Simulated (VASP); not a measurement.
AlN (zinc blende): the PBEsol mean ε∞ (DFPT) against the volume, with the cell scaled uniformly; PBEsol's own equilibrium is at 10.486 Å³/atom. VASP (PAW), 520 eV cut-off, 12×12×12 Γ-centred mesh, Gaussian smearing of 0.010 eV, potentials Al N.  Fit the value as a straight line in ln V.

| V (Å³/atom) | PBEsol mean ε∞ (DFPT) |
|---|---|
| 9.227 | 4.45 |
| 9.542 | 4.49 |
| 9.857 | 4.53 |
| 10.171 | 4.58 |
| 10.486 | 4.64 |
| 10.8 | 4.70 |

Q: Fit the rows as the text says and predict the value at 11.115.

A: The slope against ln V is 1.58. The line misses the rows by up to 0.01 and gives 4.73 at 11.115. The run gave 4.76, +0.03 from the line.

Left out are failed runs and those whose mesh is unfit for this quantity.

The compound is AlN in the zinc blende structure, a metastable form; wurtzite is the usual one.
